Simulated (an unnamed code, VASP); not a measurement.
# Cross-check of Mo2NO2 (Mo2NO2 MXene, 2 layers, AB) between VASP and the unnamed code, part 2 of 2

Aim: how closely do two programs agree when they are given the same cell, functional and k mesh? The structure shown is the start of the unnamed-code relaxation below; VASP solves that cell, so the two are compared at the walk's first step.

VASP 6.6.1 and the unnamed code.

So far: The starting structure; the unnamed code: relaxation, PBE with D3(BJ).

## (3) VASP: single point, PBE with D3(BJ), start cell

Level of this step: PBE with D3(BJ), zero-moment start; plane waves and PAW (O, Mo_sv, N) (VASP).

The same cell, functional, mesh and smearing now go to VASP, with its own data sets.

Lines of VASP's logs that name or quote its potential files are left out.

INCAR reads:

```
SYSTEM = Mo2NO2
PREC = Accurate
ENCUT = 520
EDIFF = 1E-06
NELM = 200
ISMEAR = -1
SIGMA = 0.05
LREAL = .FALSE.
ALGO = Normal
GGA = PE
IVDW = 12
NBANDS = 60
ISPIN = 2
MAGMOM = 0 0 0 0 -0 -0 -0 -0 -0 -0
LASPH = .TRUE.
LMAXMIX = 4
LORBIT = 11
LWAVE = .FALSE.
LCHARG = .FALSE.
ISIF = 2
LDIPOL = .TRUE.
IDIPOL = 3
DIPOL = 0.5 0.5 0.5
LVHAR = .TRUE.
GGA_COMPAT = .FALSE.
NELMDL = -8
KPAR = 2
```

POSCAR reads:

```
Mo2NO2
1.0
    2.9532360000      0.0000000000      0.0000000000
   -1.4766180000      2.5575770000      0.0000000000
    0.0000000000      0.0000000000     55.1846380000
O Mo N
4 4 2
Direct
    0.3333334637      0.6666669273      0.3905072278
    0.6666667318      0.3333334637      0.4737245717
    0.6666667318      0.3333334637      0.5262754283
    0.0000000000      0.0000000000      0.6094927722
    0.6666667318      0.3333334637      0.4110000867
    0.3333334637      0.6666669273      0.4532317128
    0.0000000000      0.0000000000      0.5467682872
    0.6666667318      0.3333334637      0.5889999133
    0.0000000000      0.0000000000      0.4321159088
    0.3333334637      0.6666669273      0.5678841093
```

KPOINTS reads:

```
Automatic mesh
0
Gamma
11 11 1
0 0 0
```

The projector-augmented-wave data sets are O, Mo_sv and N (PBE family, release 64).

Started as:

```sh
$ mpirun -np 2 vasp_std
```

Numbers of over 12 decimals in the logs are rounded to 6 here.

Output:

```text
[banner, memory and clock lines left out]
running    2 mpi-ranks, on    1 nodes
 distrk:  each k-point on    1 cores,    2 groups
 distr:  one band on    1 cores,    1 groups

 POSCAR found type information on POSCAR O MoN
 POSCAR found :  3 types and      10 ions
 LDA part: xc-table for (Slater+PW92), standard interpolation
|                                                                             |
|           W    W    AA    RRRRR   N    N  II  N    N   GGGG   !!!           |
|           W    W   A  A   R    R  NN   N  II  NN   N  G    G  !!!           |
|           W    W  A    A  R    R  N N  N  II  N N  N  G       !!!           |
|           W WW W  AAAAAA  RRRRR   N  N N  II  N  N N  G  GGG   !            |
|           WW  WW  A    A  R   R   N   NN  II  N   NN  G    G                |
|           W    W  A    A  R    R  N    N  II  N    N   GGGG   !!!           |
|                                                                             |
|     One of the lattice vectors is very long (>50 A), but AMIN is rather     |
|     large. This can spoil convergence since charge sloshing might occur     |
|     along the long lattice vector. If problems with convergence are         |
|     observed, try to decrease AMIN to a smaller value (e.g. 0.01).          |
|     Note: This warning only applies if the self-consistency cycle is        |
|     used.                                                                   |
|                                                                             |

 POSCAR, INCAR and KPOINTS ok, starting setup
 FFT: planning ... GRIDC
 FFT: planning ... GRID_SOFT
 FFT: planning ... GRID
 WAVECAR not read
 entering main loop
       N       E                     dE             d eps       ncg     rms          rms(c)
DAV:   1     0.888885337864E+03    0.88889E+03   -0.51431E+04  4880   0.128E+03
DAV:   2    -0.346951490982E+02   -0.92358E+03   -0.90141E+03  4872   0.364E+02
DAV:   3    -0.104398578364E+03   -0.69703E+02   -0.67853E+02  4632   0.946E+01
DAV:   4    -0.106416499259E+03   -0.20179E+01   -0.19841E+01  4760   0.157E+01
DAV:   5    -0.106461175588E+03   -0.44676E-01   -0.44452E-01  4684   0.218E+00
DAV:   6    -0.106462279712E+03   -0.11041E-02   -0.11028E-02  4688   0.344E-01
DAV:   7    -0.106462317957E+03   -0.38244E-04   -0.38230E-04  4448   0.565E-02
DAV:   8    -0.106462319443E+03   -0.14865E-05   -0.14857E-05  4032   0.110E-02    0.796E+01
DAV:   9    -0.912677059741E+02    0.15195E+02   -0.91824E+01  4052   0.466E+01    0.215E+01
DAV:  10    -0.909697854236E+02    0.29792E+00   -0.21354E+01  4028   0.254E+01    0.242E+01
DAV:  11    -0.914002789685E+02   -0.43049E+00   -0.12289E+01  4440   0.205E+01    0.128E+01
DAV:  12    -0.897174415321E+02    0.16828E+01   -0.18220E+01  4412   0.133E+01    0.542E+00
DAV:  13    -0.892845430662E+02    0.43290E+00   -0.14910E+00  4304   0.511E+00    0.169E+00
DAV:  14    -0.892884184104E+02   -0.38753E-02   -0.65470E-02  4240   0.109E+00    0.580E-01
[...]
DAV:  24    -0.892883030536E+02   -0.34434E-04   -0.13925E-06  3216   0.358E-03    0.409E-03
DAV:  25    -0.892883222839E+02   -0.19230E-04   -0.77808E-07  2856   0.249E-03    0.300E-03
DAV:  26    -0.892883400908E+02   -0.17807E-04   -0.46971E-07  2460   0.273E-03    0.152E-03
DAV:  27    -0.892883532125E+02   -0.13122E-04   -0.41348E-07  2680   0.195E-03    0.172E-03
DAV:  28    -0.892883551016E+02   -0.18891E-05   -0.59901E-08  2404   0.872E-04    0.139E-03
DAV:  29    -0.892883566551E+02   -0.15535E-05   -0.33980E-08  2068   0.659E-04    0.910E-04
DAV:  30    -0.892883584739E+02   -0.18188E-05   -0.94934E-08  2360   0.935E-04    0.246E-04
DAV:  31    -0.892883584936E+02   -0.19669E-07   -0.17115E-08  2104   0.369E-04
   1 F= -.92150014E+02 E0= -.92116367E+02  d E =-.672946E-01  mag=     0.0004
```

From OUTCAR (step 3):

```text
ion  position               nearest neighbor table
   1  0.333  0.667  0.391-   5 2.05   5 2.05   5 2.05
   2  0.667  0.333  0.474-   6 2.05   6 2.05   6 2.05
   3  0.667  0.333  0.526-   7 2.05   7 2.05   7 2.05
   4  0.000  0.000  0.609-   8 2.05   8 2.05   8 2.05
   5  0.667  0.333  0.411-   1 2.05   1 2.05   1 2.05   9 2.07   9 2.07   9 2.07   6 2.89   6 2.89
                             6 2.89
   6  0.333  0.667  0.453-   2 2.05   2 2.05   2 2.05   9 2.07   9 2.07   9 2.07   5 2.89   5 2.89
                             5 2.89
   7  0.000  0.000  0.547-   3 2.05   3 2.05   3 2.05  10 2.07  10 2.07  10 2.07   8 2.89   8 2.89
                             8 2.89
   8  0.667  0.333  0.589-   4 2.05   4 2.05   4 2.05  10 2.07  10 2.07  10 2.07   7 2.89   7 2.89
                             7 2.89
   9  0.000  0.000  0.432-   6 2.07   6 2.07   5 2.07   6 2.07   5 2.07   5 2.07
  10  0.333  0.667  0.568-   8 2.07   8 2.07   8 2.07   7 2.07   7 2.07   7 2.07

  LATTYP: Found a hexagonal cell.
 ALAT       =     2.9532360000
 C/A-ratio  =    18.6861591827

 Subroutine GETGRP returns: Found 12 space group operations
 (whereof  6 operations were pure point group operations)

The static configuration has the point symmetry C_3v.
 The point group associated with its full space group is D_3d.

 Found     16 irreducible k-points:

   k-points           NKPTS =     16   k-points in BZ     NKDIM =     16   number of bands    NBANDS=     60

   dimension x,y,z NGX =    24 NGY =   24 NGZ =  420
   dimension x,y,z NGXF=    48 NGYF=   48 NGZF=  840

   ENCUT  =  520.0 eV  38.22 Ry    6.18 a.u.   5.49  5.49102.61*2*pi/ulx,y,z

   NELECT =      90.0000    total number of electrons

 k-points in reciprocal lattice and weights: Automatic mesh
   0.00000000  0.00000000  0.00000000       0.008
   0.09090909  0.00000000  0.00000000       0.050
   0.18181818 -0.00000000  0.00000000       0.050
   0.27272727 -0.00000000  0.00000000       0.050
   0.36363636 -0.00000000  0.00000000       0.050
   0.45454545 -0.00000000  0.00000000       0.050
   0.09090909  0.09090909  0.00000000       0.050
   0.18181818  0.09090909  0.00000000       0.099
   0.27272727  0.09090909  0.00000000       0.099
[...]
0.27272727  0.27272727  0.00000000       0.050
   0.36363636  0.27272727  0.00000000       0.050

 dipolmoment           0.000000      0.000000      0.000034 electrons x Angstroem

 average (electrostatic) potential at core
       1 -78.5227       2 -78.5328       3 -78.5327       4 -78.5220       5 -85.2143
       6 -85.2132       7 -85.2129       8 -85.2138       9 -72.9649      10 -72.9645

 E-fermi :  -1.9051

 spin component 1
 k-point     1 :       0.0000    0.0000    0.0000
  band No.  band energies     occupation
    ...
     46      -3.0354      1.00000
     47      -2.1173      0.98586
     48      -2.1173      0.98586
     49      -2.1169      0.98574
     50      -2.1169      0.98574
     51      -0.9157      0.00000
     52      -0.8227      0.00000
     53      -0.1887      0.00000
     54      -0.1887      0.00000
     55      -0.1678      0.00000
    ...

 k-point     2 :       0.0909    0.0000    0.0000
  band No.  band energies     occupation
    ...
     46      -3.0357      1.00000
     47      -2.0101      0.89086
     48      -2.0091      0.88885
     49      -1.9769      0.80766
     50      -1.9290      0.61722
     51      -0.8687      0.00000
     52      -0.7927      0.00000
     53      -0.2543      0.00000
     54      -0.1726      0.00000
     55      -0.1195      0.00000
    ...

 k-point     3 :       0.1818   -0.0000    0.0000
  band No.  band energies     occupation
    ...
     42      -4.2677      1.00000
     43      -3.1821      1.00000
     44      -3.1746      1.00000
     45      -2.6348      1.00000
     46      -2.5698      1.00000
     47      -1.7875      0.08685
     48      -1.7032      0.01731
     49      -1.5592      0.00099
     50      -1.5580      0.00096
     51      -0.7469      0.00000
    ...

 k-point     4 :       0.2727   -0.0000    0.0000
  band No.  band energies     occupation
    ...
     42      -4.4831      1.00000
     43      -2.6338      1.00000
     44      -2.6295      1.00000
     45      -2.0440      0.94149
     46      -2.0072      0.88506
     47      -1.8037      0.11615
     48      -1.7098      0.01972
     49      -0.9482      0.00000
     50      -0.9452      0.00000
     51      -0.5601      0.00000
    ...

 k-point     5 :       0.3636   -0.0000    0.0000
  band No.  band energies     occupation
    ...
     42      -4.6867      1.00000
     43      -2.0463      0.94399
     44      -2.0170      0.90365
     45      -1.9747      0.80082
     46      -1.9733      0.79642
     47      -1.3753      0.00002
     48      -1.3338      0.00001
     49      -0.6384      0.00000
     50      -0.6345      0.00000
     51      -0.3870      0.00000
    ...

 k-point     6 :       0.4545   -0.0000    0.0000
  band No.  band energies     occupation
    ...
     40      -5.9086      1.00000
     41      -4.9091      1.00000
     42      -4.7343      1.00000
     43      -2.2205      0.99818
     44      -2.2076      0.99765
     45      -1.4353      0.00008
     46      -1.4349      0.00008
     47      -0.8370      0.00000
     48      -0.8230      0.00000
     49      -0.5789      0.00000
    ...

 Edisp (eV)   -2.86166

  Total      14.52829    14.52828     5.13725     0.00000     0.00000     0.00000
  in kB      55.84443    55.84442    19.74676     0.00000     0.00000     0.00000
  external pressure =       43.81 kB  Pullay stress =        0.00 kB

  energy-cutoff  :      520.00
  volume of cell :      416.82
      direct lattice vectors                 reciprocal lattice vectors
     2.953236000  0.000000000  0.000000000     0.338611611  0.195497535  0.000000000
    -1.476618000  2.557577000  0.000000000     0.000000000  0.390995071  0.000000000
     0.000000000  0.000000000 55.184638000     0.000000000  0.000000000  0.018120985

 POSITION                                       TOTAL-FORCE (eV/Angst)
 -----------------------------------------------------------------------------------
      0.00000      1.70505     21.55000         0.000000      0.000000     -0.223382
      1.47662      0.85253     26.14232         0.000000     -0.000000      0.173840
      1.47662      0.85253     29.04232        -0.000000      0.000000     -0.173840
      0.00000      0.00000     33.63464        -0.000000     -0.000000      0.223382
      1.47662      0.85253     22.68089        -0.000000     -0.000000     -0.757998
      0.00000      1.70505     25.01143        -0.000000     -0.000000      0.834914
      0.00000      0.00000     30.17321         0.000000      0.000000     -0.834914
      1.47662      0.85253     32.50375         0.000000      0.000000      0.757998
      0.00000      0.00000     23.84616        -0.000000     -0.000000      0.005308
      0.00000      1.70505     31.33848         0.000000      0.000000     -0.005308
 -----------------------------------------------------------------------------------
    total drift:                                0.000000     -0.003951      0.010545

  FREE ENERGIE OF THE ION-ELECTRON SYSTEM (eV)
  ---------------------------------------------------
  free  energy   TOTEN  =       -92.1500142074 eV

  energy  without entropy=      -92.0827196160  energy(sigma->0) =      -92.11636691

 vacuum level on the upper side and lower side of the slab         4.073         4.072

 total charge
# of ion       s       p       d       tot
------------------------------------------
    1        1.580   3.419   0.000   4.999
    2        1.580   3.419   0.000   4.999
    3        1.580   3.419   0.000   4.999
    4        1.580   3.419   0.000   4.999
    5        2.298   6.269   3.985  12.553
    6        2.298   6.269   3.987  12.554
    7        2.298   6.269   3.987  12.554
    8        2.298   6.269   3.985  12.553
    9        1.253   2.601   0.000   3.854
   10        1.253   2.601   0.000   3.854
--------------------------------------------------
tot         18.020  43.954  15.944  77.917

 magnetization (x)
# of ion       s       p       d       tot
------------------------------------------
    1       -0.000  -0.000   0.000  -0.000
    2       -0.000  -0.000   0.000  -0.000
    3       -0.000  -0.000   0.000  -0.000
    4       -0.000  -0.000   0.000  -0.000
    5        0.000   0.000   0.000   0.000
    6        0.000   0.000   0.000   0.000
    7        0.000   0.000   0.000   0.000
    8        0.000   0.000   0.000   0.000
    9       -0.000   0.000   0.000   0.000
   10       -0.000   0.000   0.000   0.000
--------------------------------------------------
tot          0.000   0.000   0.000   0.000

[... 6 further parts left out ...]
```

This run allows spin, but its moments start at zero, where symmetry between the spins tends to hold them, although Mo can carry a moment.

## (4) Side by side

Known differences besides the potentials themselves: the unnamed code cuts the interaction across the vacuum, VASP repeats the sheet with a dipole correction (LDIPOL); the cutoff is 420 eV in the unnamed code and 520 eV in VASP. Total energies have different zeros and are not compared.

Forces (eV/Å; atoms numbered as in POSCAR):

| atom | unnamed code x, y, z | VASP x, y, z |
| --- | --- | --- |
| O1 | 0.000, 0.000, -0.179 | 0.000, 0.000, -0.223 |
| O2 | 0.000, 0.000, 0.129 | 0.000, 0.000, 0.174 |
| O3 | 0.000, 0.000, -0.129 | 0.000, 0.000, -0.174 |
| O4 | 0.000, 0.000, 0.179 | 0.000, 0.000, 0.223 |
| Mo5 | 0.000, 0.000, -0.757 | 0.000, 0.000, -0.758 |
| Mo6 | 0.000, 0.000, 0.834 | 0.000, 0.000, 0.835 |
| Mo7 | 0.000, 0.000, -0.834 | 0.000, 0.000, -0.835 |
| Mo8 | 0.000, 0.000, 0.757 | 0.000, 0.000, 0.758 |
| N9 | 0.000, 0.000, 0.005 | 0.000, 0.000, 0.005 |
| N10 | 0.000, 0.000, -0.005 | 0.000, 0.000, -0.005 |

The forces differ by 16 meV/Å r.m.s., which is 5.4 % of the r.m.s. force of 0.300 eV/Å (both taken over all components). At the cell compared the moments add up to 0.75 μB in the unnamed code and 0.00 μB in VASP, so unlike magnetic states are compared. Where the cell holds vacuum, a pressure given here is an average over it and none of the material.

## (5) What came out

```yaml
r_m_s_force_difference_single_point_pbe_with_d3_bj_start_cell: 5.4 % of the r.m.s. force
```

The r.m.s. force difference is 5.4 % of the r.m.s. force (single point, PBE with D3(BJ), start cell), beyond the 3 % picked in this series as the mark of a large difference. The single point, PBE with D3(BJ), start cell pair compares unlike magnetic states, so its differences don't measure the programs. What causes the difference of the single point, PBE with D3(BJ), start cell pair stays open here. How closely two codes agree says nothing of how well the functional describes the real material.

[Lines on the potential files, build, host, timing and source positions are cut from VASP's logs without a mark.]

[Logs are printed without paths, hosts, clocks, repeated set-up lines and the standing remarks that a program may print on its own settings, such as how far it seeks lower states.]

[Hosts, paths, dates, database ids (printed as entryN), source tags and the programs' standing remarks are cut or masked in the printed files.]

[VASP runs that did not converge can be left out without a line of their own.]
